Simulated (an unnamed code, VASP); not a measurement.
# Cross-check of ZnF2 (1T-ZnF2, 1 layer) between VASP and the unnamed code, part 2 of 2

Aim: how closely do two programs agree when they are given the same cell, functional and k mesh? Of the first pair: The structure shown is the start of the unnamed-code relaxation below; VASP solves that cell, so the two are compared at the walk's first step.

VASP 6.6.1 and the unnamed code.

So far: Set-up; the unnamed code: relaxation, PBE; VASP: single point, PBE, start cell, pair 1.

### 3. VASP: single point, PBE, start cell, pair 1 (continued)

Level of this step: PBE; plane waves and PAW (F, Zn) (VASP).

Numbers of over 12 decimals in the logs are rounded to 6 here.

OUTCAR, selected parts (step 3):

```text
ion  position               nearest neighbor table
   1  0.667  0.333  0.457-   3 1.75   3 1.75   3 1.75
   2  0.333  0.667  0.543-   3 1.75   3 1.75   3 1.75
   3  0.000  0.000  0.500-   2 1.75   2 1.75   2 1.75   1 1.75   1 1.75   1 1.75

  LATTYP: Found a hexagonal cell.
 ALAT       =     2.4388940000
 C/A-ratio  =     9.8712223655

 Subroutine GETGRP returns: Found 12 space group operations
 (whereof 12 operations were pure point group operations)

The static configuration has the point symmetry D_3d.

 Found     19 irreducible k-points:

   k-points           NKPTS =     19   k-points in BZ     NKDIM =     19   number of bands    NBANDS=     19

   dimension x,y,z NGX =    18 NGY =   18 NGZ =  180
   dimension x,y,z NGXF=    36 NGYF=   36 NGZF=  360

   ENCUT  =  520.0 eV  38.22 Ry    6.18 a.u.   4.53  4.53 44.76*2*pi/ulx,y,z

   NELECT =      26.0000    total number of electrons

 k-points in reciprocal lattice and weights: Automatic mesh
   0.00000000  0.00000000  0.00000000       0.007
   0.08333333  0.00000000  0.00000000       0.042
   0.16666667  0.00000000  0.00000000       0.042
   0.25000000  0.00000000  0.00000000       0.042
   0.33333333  0.00000000  0.00000000       0.042
   0.41666667  0.00000000  0.00000000       0.042
   0.50000000  0.00000000  0.00000000       0.021
   0.08333333  0.08333333  0.00000000       0.042
   0.16666667  0.08333333  0.00000000       0.083
[...]
0.33333333  0.25000000  0.00000000       0.083
   0.33333333  0.33333333  0.00000000       0.014

 dipolmoment           0.000000      0.000000     -0.000002 electrons x Angstroem

 average (electrostatic) potential at core
       1 -85.1223       2 -85.1224       3 -42.2773

 E-fermi :  -2.5584

 k-point     1 :       0.0000    0.0000    0.0000
  band No.  band energies     occupation
    ...
      9      -8.8481      2.00000
     10      -8.8481      2.00000
     11      -8.4667      2.00000
     12      -5.5211      2.00000
     13      -5.5211      2.00000
     14       0.3935      0.00000
     15       1.6141      0.00000
     16       1.9345      0.00000
     17       2.4740      0.00000
     18       2.5445      0.00000
    ...

 k-point     2 :       0.0833    0.0000    0.0000
  band No.  band energies     occupation
    ...
      9      -9.0584      2.00000
     10      -8.6226      2.00000
     11      -8.2492      2.00000
     12      -5.7619      2.00000
     13      -5.5565      2.00000
     14       0.7527      0.00000
     15       1.8471      0.00000
     16       2.1727      0.00000
     17       2.7146      0.00000
     18       2.7797      0.00000
    ...

 k-point     3 :       0.1667    0.0000    0.0000
  band No.  band energies     occupation
    ...
      9      -9.2145      2.00000
     10      -8.3593      2.00000
     11      -8.0706      2.00000
     12      -6.2229      2.00000
     13      -5.6233      2.00000
     14       1.6731      0.00000
     15       2.5288      0.00000
     16       2.8811      0.00000
     17       3.4060      0.00000
     18       3.4769      0.00000
    ...

  Total       28.5547965     28.5547921     19.4268716      0.0000000      0.0000000     -0.0000000
  in kB      368.9005835    368.9005272    250.9765487      0.0000000      0.0000000     -0.0000000
  external PRESSURE =     329.5925531 kB  Pullay stress =       0.0000000 kB

  energy-cutoff  :      520.00
  volume of cell :      124.02
      direct lattice vectors                 reciprocal lattice vectors
     2.438894000  0.000000000  0.000000000     0.410021920  0.236726284  0.000000000
    -1.219447000  2.112144000  0.000000000     0.000000000  0.473452568  0.000000000
     0.000000000  0.000000000 24.074865000     0.000000000  0.000000000  0.041537097

 POSITION                                       TOTAL-FORCE (eV/Angst)
 -----------------------------------------------------------------------------------
      1.21945      0.70405     11.00000         0.000000      0.000000     -9.412353
     -0.00000      1.40810     13.07487        -0.000000     -0.000000      9.412353
      0.00000      0.00000     12.03743        -0.000000     -0.000000      0.000000
 -----------------------------------------------------------------------------------
    total drift:                               -0.000000     -0.000000     -0.000544

  FREE ENERGIE OF THE ION-ELECTRON SYSTEM (eV)
  ---------------------------------------------------
  free  energy   TOTEN  =        -5.2814462978 eV

  energy  without entropy=       -5.2814462978  energy(sigma->0) =       -5.28144630

 vacuum level on the upper side and lower side of the slab         1.959         1.959

 total charge
# of ion       s       p       d       tot
------------------------------------------
    1        1.758   4.516   0.000   6.274
    2        1.758   4.516   0.000   6.274
    3        0.583   0.961  10.425  11.969
--------------------------------------------------
tot          4.099   9.994  10.425  24.518

[... 3 further parts left out ...]
```

### 4. Differences

Known differences besides the potentials themselves: the cutoff is 420 eV in the unnamed code and 520 eV in VASP. Total energies have different zeros and are not compared.

Forces (eV/Å; atoms numbered as in POSCAR):

| atom | unnamed code x, y, z | VASP x, y, z |
| --- | --- | --- |
| F1 | 0.000, 0.000, -8.919 | 0.000, 0.000, -9.412 |
| F2 | 0.000, 0.000, 8.919 | 0.000, 0.000, 9.412 |
| Zn3 | 0.000, 0.000, 0.000 | 0.000, 0.000, 0.000 |

The forces differ by 233 meV/Å r.m.s., which is 5.2 % of the r.m.s. force of 4.437 eV/Å (both taken over all components). Where the cell holds vacuum, a pressure given here is an average over it and none of the material.

### 5. The unnamed code: relaxation, PBE

This run makes the geometry at which the two programs are then compared.

The structure compared here is the end of the unnamed-code relaxation.

This is the run of step 2 again, met here at its other cell.

### 6. VASP: single point, PBE, cell relaxed in part, pair 2

The same cell, functional, mesh and smearing now go to VASP, with its own data sets.

Input file INCAR:

```
SYSTEM = ZnF2
PREC = Accurate
ENCUT = 600
EDIFF = 1E-06
NELM = 120
ISMEAR = -1
SIGMA = 0.05
LREAL = .FALSE.
ALGO = Normal
GGA = PE
NBANDS = 19
LORBIT = 11
LWAVE = .FALSE.
LCHARG = .FALSE.
ISIF = 2
LDIPOL = .TRUE.
IDIPOL = 3
DIPOL = 0.5 0.5 0.5
LVHAR = .TRUE.
LASPH = .TRUE.
GGA_COMPAT = .FALSE.
EFERMI = MIDGAP
NELMDL = -8
```

Input file POSCAR:

```
ZnF2
1.0
    3.1721220522      0.0000000000      0.0000000000
   -1.5860610261      2.7471382812      0.0000000000
    0.0000000000      0.0000000000     24.0748651544
F Zn
2 1
Direct
    0.6666666667      0.3333333333      0.4592646999
    0.3333333333      0.6666666667      0.5407352164
    0.0000000000      0.0000000000      0.5000000837
```

Input file KPOINTS:

```
Automatic mesh
0
Gamma
12 12 1
0 0 0
```

Potentials, in the order of the species: F and Zn (PBE family, release 64).

On the command line:

```
mpirun -np 1 vasp_std
```

Output:

```text
[... set-up lines as in an earlier step ...]
 entering main loop
       N       E                     dE             d eps       ncg     rms          rms(c)
DAV:   1     0.249539151779E+03    0.24954E+03   -0.11510E+04   722   0.123E+03
DAV:   2     0.181618082027E+02   -0.23138E+03   -0.22246E+03  1023   0.286E+02
DAV:   3    -0.123731105915E+02   -0.30535E+02   -0.30464E+02   844   0.125E+02
DAV:   4    -0.129018467998E+02   -0.52874E+00   -0.52847E+00   879   0.191E+01
[...]
DAV:  22    -0.114119715955E+02   -0.16777E-05   -0.10342E-07   727   0.411E-03    0.522E-04
DAV:  23    -0.114119746112E+02   -0.30158E-05   -0.97593E-08   670   0.569E-03    0.136E-04
DAV:  24    -0.114119754035E+02   -0.79230E-06   -0.17278E-08   687   0.948E-04
   1 F= -.11411975E+02 E0= -.11411975E+02  d E =-.109124E-20
```

Hardware: 1 MPI rank of Intel Xeon Platinum 8488C (Sapphire Rapids), shared host.

OUTCAR, selected parts (step 6):

```text
  Total        0.1887338      0.1887338     -0.0150226     -0.0000000      0.0000000     -0.0000000
  in kB        1.4413385      1.4413385     -0.1147258     -0.0000000      0.0000000     -0.0000000
  external PRESSURE =       0.9226504 kB  Pullay stress =       0.0000000 kB

 POSITION                                       TOTAL-FORCE (eV/Angst)
 -----------------------------------------------------------------------------------
      1.58606      0.91571     11.05674         0.000000      0.000000     -0.049368
     -0.00000      1.83143     13.01813        -0.000000     -0.000000      0.049368
      0.00000      0.00000     12.03743        -0.000000      0.000000      0.000000
 -----------------------------------------------------------------------------------
    total drift:                               -0.000000      0.000000      0.003678

  FREE ENERGIE OF THE ION-ELECTRON SYSTEM (eV)
  ---------------------------------------------------
  free  energy   TOTEN  =       -11.4119754035 eV

  energy  without entropy=      -11.4119754035  energy(sigma->0) =      -11.41197540

[... 1 part as in an earlier step ...]

[... 2 further parts left out ...]
[key lines of the parts left out:]
E-fermi :  -5.5733
```

### 7. Side by side

What differs besides the data sets and the points named for the pairs above, as far as they apply: the cutoff is 420 eV in the unnamed code and 600 eV in VASP; the unnamed code's pressure holds a Pulay correction, VASP's none. Total energies have different zeros and are not compared.

The two programs side by side:

| quantity | unnamed code | VASP | difference |
| --- | --- | --- | --- |
| pressure (GPa) | 0.03 | 0.09 | -0.06 |
| gap on the k mesh (eV) | 4.546 | 4.485 | +0.061 |

Forces (eV/Å; atoms numbered as in POSCAR):

| atom | unnamed code x, y, z | VASP x, y, z |
| --- | --- | --- |
| F1 | 0.000, 0.000, 0.001 | 0.000, 0.000, -0.049 |
| F2 | 0.000, 0.000, -0.001 | 0.000, 0.000, 0.049 |
| Zn3 | 0.000, 0.000, 0.000 | 0.000, 0.000, 0.000 |

The forces differ by 24 meV/Å r.m.s., where the r.m.s. force is 0.000 eV/Å in the unnamed code and 0.023 eV/Å in VASP: the atoms lie near their places of rest in the unnamed code, so a percentage would say little (all taken over all components). A gap on the mesh is an upper bound, since the band edges may lie between its points. Where the cell holds vacuum, a pressure given here is an average over it and none of the material.

### 8. Outcome

| Property | Result |
| --- | --- |
| r.m.s. force difference (single point, PBE, start cell, pair 1) | 5.2 % of the r.m.s. force |
| r.m.s. force difference (single point, PBE, cell relaxed in part, pair 2) | 24 meV/Å |
| difference in gap on the k mesh (single point, PBE, cell relaxed in part, pair 2) | 0.061 eV |

In words: The r.m.s. force difference is 24 meV/Å (single point, PBE, cell relaxed in part, pair 2), beyond the 12 meV/Å picked in this series as the mark of a large difference. What causes the difference of the single point, PBE, start cell, pair 1 pair stays open here. What causes the difference of the single point, PBE, cell relaxed in part, pair 2 pair stays open here. Such differences can come from data sets, numerical settings and the points named under the comparisons, not from the functional's error against experiment.

[Lines on the potential files, build, host, timing and source positions are cut from VASP's logs without a mark.]

[Logs are printed without paths, hosts, clocks, repeated set-up lines and the standing remarks that a program may print on its own settings, such as how far it seeks lower states.]

[Hosts, paths, dates, database ids (printed as entryN), source tags and the programs' standing remarks are cut or masked in the printed files.]

[VASP runs that did not converge can be left out without a line of their own.]
